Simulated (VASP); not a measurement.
# GdBi2Rh2 (I4/mmm) in VASP: single point with PBE

Aim: the single point of GdBi2Rh2 with PBE.

Everything below comes from runs of VASP 6.6.1. Logs are shortened: lines on timing, memory, paths and dates and some standing lists are left out, and cuts for length are marked.

**1. The cell of the first run**

The structure is tetragonal, space group I4/mmm (No. 139). Conventional cell: a = 4.328 Å, b = 4.328 Å, c = 12.505 Å, α = 90.00°, β = 90.00°, γ = 90.00°. Gd (site symmetry 4/mmm) has 8 Bi at 3.43 Å and 8 Rh at 3.80 Å and 4 Gd at 4.33 Å within 4.5 Å. Within 3.5 Å of Rh (site symmetry -4m2) lie 4 Bi at 2.67 Å and 4 Rh at 3.06 Å. Within 3.5 Å of Bi (site symmetry 4mm) lie 4 Rh at 2.67 Å and 1 Bi at 3.11 Å and 4 Gd at 3.43 Å.

**2. Single point, PBE, collinear spin, ferromagnetic start**

INCAR reads:

```
PREC = Accurate
ENCUT = 520
EDIFF = 1E-6
ISMEAR = -1
SIGMA = 0.1
LREAL = False
LASPH = True
NELM = 150
ALGO = Normal
ISIF = 2
LWAVE = False
LCHARG = True
ISPIN = 2
MAGMOM = 6.9 0 0 0 0
LORBIT = 11
LMAXMIX = 6
GGA = PE
LVHAR = True
NBANDS = 51
KPAR = 4
```

KPOINTS reads:

```
Automatic mesh
0
Gamma
  12 12 12
```

POSCAR reads:

```
GdBi2Rh2
1.0
   -2.1638675700      2.1638675700      6.2525695200
    2.1638675700     -2.1638675700      6.2525695200
    2.1638675700      2.1638675700     -6.2525695200
Gd Rh Bi
1 2 2
Direct
    0.0000000000      0.0000000000      0.0000000000
    0.7500000000      0.2500000000      0.5000000000
    0.2500000000      0.7500000000      0.5000000000
    0.6244264300      0.6244264300      0.0000000000
    0.3755735700      0.3755735700      0.0000000000
```

Potentials or basis: VASP PAW PBE potentials, release 64 (Gd, Rh_pv, Bi_d).

Run with:

```bash
$ cat potpaw_PBE.64/Gd/POTCAR potpaw_PBE.64/Rh_pv/POTCAR potpaw_PBE.64/Bi_d/POTCAR > POTCAR
$ mpirun -np 4 vasp_std > vasp.out
```

OUTCAR:

```text
PREC = Accurate
   ENCUT = 520
   EDIFF = 1E-6
   ISMEAR = -1
   LREAL = False
   LASPH = True
   NELM = 150
   ISIF = 2
   ISPIN = 2
   LORBIT = 11
   GGA = PE

 ion  position               nearest neighbor table
   1  0.000  0.000  0.000-   4 3.43   4 3.43   4 3.43   5 3.43   4 3.43   5 3.43   5 3.43   5 3.43

   2  0.750  0.250  0.500-   4 2.67   5 2.67   5 2.67   4 2.67   3 3.06   3 3.06   3 3.06   3 3.06

   3  0.250  0.750  0.500-   4 2.67   5 2.67   5 2.67   4 2.67   2 3.06   2 3.06   2 3.06   2 3.06

   4  0.624  0.624  0.000-   2 2.67   3 2.67   3 2.67   2 2.67   5 3.11   1 3.43   1 3.43   1 3.43
                             1 3.43
   5  0.376  0.376  0.000-   2 2.67   3 2.67   3 2.67   2 2.67   4 3.11   1 3.43   1 3.43   1 3.43
                             1 3.43

  LATTYP: Found a body centered tetragonal cell.
 ALAT       =     4.3277351400
 C/A-ratio  =     2.8895342796

  Lattice vectors:

 A1 = (  -2.1638675700,   2.1638675700,   6.2525695200)
 A2 = (   2.1638675700,  -2.1638675700,   6.2525695200)
 A3 = (   2.1638675700,   2.1638675700,  -6.2525695200)

Analysis of symmetry for initial positions (statically):
=====================================================================
 Subroutine PRICEL returns:
 Original cell was already a primitive cell.

 Routine SETGRP: Setting up the symmetry group for a
 body centered tetragonal supercell.

 Subroutine GETGRP returns: Found 16 space group operations
 (whereof 16 operations were pure point group operations)
 out of a pool of 16 trial point group operations.

The static configuration has the point symmetry D_4h.

Analysis of symmetry for dynamics (positions and initial velocities):
=====================================================================
 Subroutine PRICEL returns:
 Original cell was already a primitive cell.

 Routine SETGRP: Setting up the symmetry group for a
 body centered tetragonal supercell.

 Subroutine GETGRP returns: Found 16 space group operations
 (whereof 16 operations were pure point group operations)
 out of a pool of 16 trial point group operations.

The dynamic configuration has the point symmetry D_4h.

Analysis of structural, dynamic, and magnetic symmetry:
=====================================================================
 Subroutine PRICEL returns:
 Original cell was already a primitive cell.

 Routine SETGRP: Setting up the symmetry group for a
 body centered tetragonal supercell.

 Subroutine GETGRP returns: Found 16 space group operations
 (whereof 16 operations were pure point group operations)
 out of a pool of 16 trial point group operations.

The overall configuration has the point symmetry D_4h.

 Subroutine INISYM returns: Found 16 space group operations
 (whereof 16 operations are pure point group operations),
 and found     1 'primitive' translations

----------------------------------------------------------------------------------------

                                     Primitive cell

  volume of cell :     117.1062

  direct lattice vectors                    reciprocal lattice vectors
    -2.163867570  2.163867570  6.252569520     0.000000000  0.231067745  0.079967124
     2.163867570 -2.163867570  6.252569520     0.231067745  0.000000000  0.079967124
     2.163867570  2.163867570 -6.252569520     0.231067745  0.231067745  0.000000000

  length of vectors
     6.961269376  6.961269376  6.961269376     0.244513893  0.244513893  0.326779139

  position of ions in fractional coordinates (direct lattice)
     0.000000000  0.000000000  0.000000000
     0.750000000  0.250000000  0.500000000
     0.250000000  0.750000000  0.500000000
     0.624426430  0.624426430  0.000000000
     0.375573570  0.375573570  0.000000000

  ion indices of the primitive-cell ions
   primitive index   ion index
                 1           1
                 2           2
                 3           3
                 4           4
                 5           5

[... 29 lines left out ...]
  0.083333  0.000000 -0.000000      8.000000
  0.166667  0.000000 -0.000000      8.000000
  0.250000  0.000000 -0.000000      8.000000
  0.333333  0.000000 -0.000000      8.000000
  0.416667  0.000000 -0.000000      8.000000
[... 16 lines left out ...]
  0.500000  0.166667 -0.000000     16.000000
 -0.416667  0.166667  0.000000     16.000000
 [... further k-points ...]
   k-points           NKPTS =    163   k-points in BZ     NKDIM =    163   number of bands    NBANDS=     51
   number of dos      NEDOS =    301   number of ions     NIONS =      5
   total plane-waves  NPLWV = 157464
   dimension x,y,z NGX =    54 NGY =   54 NGZ =   54
   dimension x,y,z NGXF=   108 NGYF=  108 NGZF=  108
   ions per type =               1   2   2
   NGX,Y,Z   is equivalent  to a cutoff of  12.90, 12.90, 12.90 a.u.
   NGXF,Y,Z  is equivalent  to a cutoff of  25.79, 25.79, 25.79 a.u.
 SYSTEM =  unknown system
   PREC   = accura    normal or accurate (medium, high low for compatibility)
   ISTART =      0    job   : 0-new  1-cont  2-samecut
   ICHARG =      2    charge: 1-file 2-atom 10-const
   ISPIN  =      2    spin polarized calculation?
   LNONCOLLINEAR =      F non collinear calculations
   LSORBIT =      F    spin-orbit coupling
   LASPH  =      T    aspherical Exc in radial PAW
   ENCUT  =  520.0 eV  38.22 Ry    6.18 a.u.  12.94 12.94 12.94*2*pi/ulx,y,z
   NELM   =    150;   NELMIN=  2; NELMDL= -5     # of ELM steps
   EDIFF  = 0.1E-05   stopping-criterion for ELM
   LREAL  =      F    real-space projection
   EDIFFG = 0.1E-04   stopping-criterion for IOM
   NSW    =      0    number of steps for IOM
   IBRION =     -1    ionic relax: 0-MD 1-quasi-New 2-CG
   NFREE  =      0    steps in history (QN), initial steepest desc. (CG)
   ISIF   =      2    stress and relaxation
   ISYM   =      2    0-nonsym 1-usesym 2-fastsym
   POTIM  = 0.5000    time-step for ionic-motion
   TEBEG  =    0.0;   TEEND  =   0.0 temperature during run
   PSTRESS=    0.0 pullay stress
   NELECT =      78.0000    total number of electrons
   NUPDOWN=      -1.0000    fix difference up-down
   EMIN   =  10.00;   EMAX   =-10.00  energy-range for DOS
   EFERMI =   0.00;   METHOD = LEGACY
   ISMEAR =    -1;   SIGMA  =   0.10  broadening in eV -4-tet -1-fermi 0-gaus
   EFERMI_NEDOS =   21; number of points for ismear=-14 and -15
   IALGO  =     38    algorithm
   IMIX   =      4    mixing-type and parameters
     AMIX     =   0.40;   BMIX     =  1.00
     AMIX_MAG =   1.60;   BMIX_MAG =  1.00
  volume/ion in A,a.u.               =      23.42       158.05
  Fermi-wavevector in a.u.,A,eV,Ry     =   1.429705  2.701751 27.811072  2.044056
  Thomas-Fermi vector in A             =   2.549630
   LORBIT       =     11    0 simple, 1 ext, 2 COOP (PROOUT), +10 PAW based schemes
   GGA     = PE    functional components
   LHFCALC =     F    Hartree Fock is set to
   AEXX    =    0.0000 exact exchange contribution
   IVDW    =     0    specifies the selected vdW correction
   LEPSILON=     F    determine dielectric tensor
   LRPA    =     F    only Hartree local field effects (RPA)
 spin polarized calculation
  energy-cutoff  :      520.00
  volume of cell :      117.11
 maximum number of plane-waves:      3186
 NGX is ok and might be reduce to    54
   NGX = 25   NGY = 25   NGZ = 25

 number of electron      78.0000006 magnetization       7.2440501

 Free energy of the ion-electron system (eV)
  ---------------------------------------------------
  ext. energy  EPLUGINS =         0.00000000
  ---------------------------------------------------
  free energy    TOTEN  =       -35.33998946 eV

  energy without entropy =      -35.12283007  energy(sigma->0) =      -35.23140976

 E-fermi :   8.0367     XC(G=0): -11.2408

 val. band max:        8.0360512927   @ k =  -0.4167   0.4167   0.4167
 cond. band min:       8.0392697428   @ k =   0.5000   0.1667  -0.0000
 fundamental gap:      0.0032184501
 Fermi energy:         8.0367057663

 spin component 1

 k-point     1 :       0.0000    0.0000    0.0000
  band No.  band energies     occupation
      1     -38.0984      1.00000
      2     -38.0984      1.00000
      3     -38.0214      1.00000
      4     -38.0034      1.00000
      5     -38.0034      1.00000
      6     -38.0012      1.00000
[... 1285 lines left out ...]
     50      11.7957      0.00000
     51      12.0813      0.00000

 [... further k-points ...]

 spin component 2

 k-point     1 :       0.0000    0.0000    0.0000
  band No.  band energies     occupation
      1     -38.0218      1.00000
      2     -38.0218      1.00000
      3     -37.9552      1.00000
      4     -37.9349      1.00000
      5     -37.9265      1.00000
      6     -37.9265      1.00000
[... 1285 lines left out ...]
     50      12.1650      0.00000
     51      12.6781      0.00000

 [... further k-points ...]

------------------------ aborting loop because EDIFF is reached ----------------------------------------

  FORCE on cell =-STRESS in cart. coord.  units (eV):
  Direction    XX          YY          ZZ          XY          YZ          ZX
  --------------------------------------------------------------------------------------
  -------------------------------------------------------------------------------------
  Total        1.3645257      1.3645257      1.5116902      0.0000000      0.0000000     -0.0000000
  in kB       18.6686289     18.6686289     20.6820462      0.0000000      0.0000000     -0.0000000
  external PRESSURE =      19.3397680 kB  Pullay stress =       0.0000000 kB

 VOLUME and BASIS-vectors are now :
 -----------------------------------------------------------------------------
  energy-cutoff  :      520.00
  volume of cell :      117.11
      direct lattice vectors                 reciprocal lattice vectors
    -2.163867570  2.163867570  6.252569520     0.000000000  0.231067745  0.079967124
     2.163867570 -2.163867570  6.252569520     0.231067745  0.000000000  0.079967124
     2.163867570  2.163867570 -6.252569520     0.231067745  0.231067745  0.000000000

 POSITION                                       TOTAL-FORCE (eV/Angst)
 -----------------------------------------------------------------------------------
      0.00000      0.00000      0.00000         0.000000      0.000000     -0.000000
      0.00000      2.16387      3.12628         0.000000      0.000000     -0.000000
      2.16387      0.00000      3.12628         0.000000      0.000000      0.000000
      0.00000      0.00000      7.80854         0.000000      0.000000     -0.142425
      0.00000      0.00000      4.69660        -0.000000     -0.000000      0.142425
 -----------------------------------------------------------------------------------
    total drift:                               -0.000000      0.000000      0.000000

  FREE ENERGIE OF THE ION-ELECTRON SYSTEM (eV)
  ---------------------------------------------------
  free  energy   TOTEN  =       -35.3399894550 eV

  energy  without entropy=      -35.1228300725  energy(sigma->0) =      -35.23140976

 total charge

# of ion       s       p       d       f       tot
--------------------------------------------------
    1        2.011   5.586   0.458   7.132  15.187
    2        0.303   6.193   7.330   0.000  13.826
    3        0.303   6.193   7.330   0.000  13.826
    4        1.442   1.563   9.986   0.000  12.991
    5        1.442   1.563   9.986   0.000  12.991
--------------------------------------------------
tot          5.500  21.098  35.089   7.132  68.819

 magnetization (x)

# of ion       s       p       d       f       tot
--------------------------------------------------
    1       -0.005  -0.078   0.126   6.666   6.709
    2       -0.001  -0.003   0.091   0.000   0.088
    3       -0.001  -0.003   0.091   0.000   0.088
    4       -0.001  -0.010   0.004   0.000  -0.008
    5       -0.001  -0.010   0.004   0.000  -0.008
--------------------------------------------------
tot         -0.010  -0.104   0.316   6.666   6.868
```

It took 22 min on 4 MPI ranks of Intel Xeon 6975P-C (Granite Rapids), shared host; peak memory 1.6 GiB.

What came out:

* Free energy: -35.3400 eV
* Pressure: 1.9 GPa
* Largest force: 0.142 eV/Å
* Net moment: 7.24 μB per cell
* Site moments: Gd +6.71; Rh +0.09; Bi -0.01 μB
* Valence electrons inside the program's atomic spheres: Gd 15.19; Rh 13.83; Bi 12.99

Forces in eV/Å, atoms in the order of the input:
```
Gd   0.000  0.000  0.000
Rh   0.000  0.000  0.000
Rh   0.000  0.000  0.000
Bi   0.000  0.000 -0.142
Bi   0.000  0.000  0.142
```

Stress tensor (GPa, compression positive):
```
1.87 0.00 0.00
0.00 1.87 0.00
0.00 0.00 2.07
```

Caveat: spin-orbit coupling is left out, which moves the levels of the heavy elements; semilocal functionals describe open f shells poorly, which spoils levels, moments and volumes. The state reached can hang on the start; a lower one may exist.
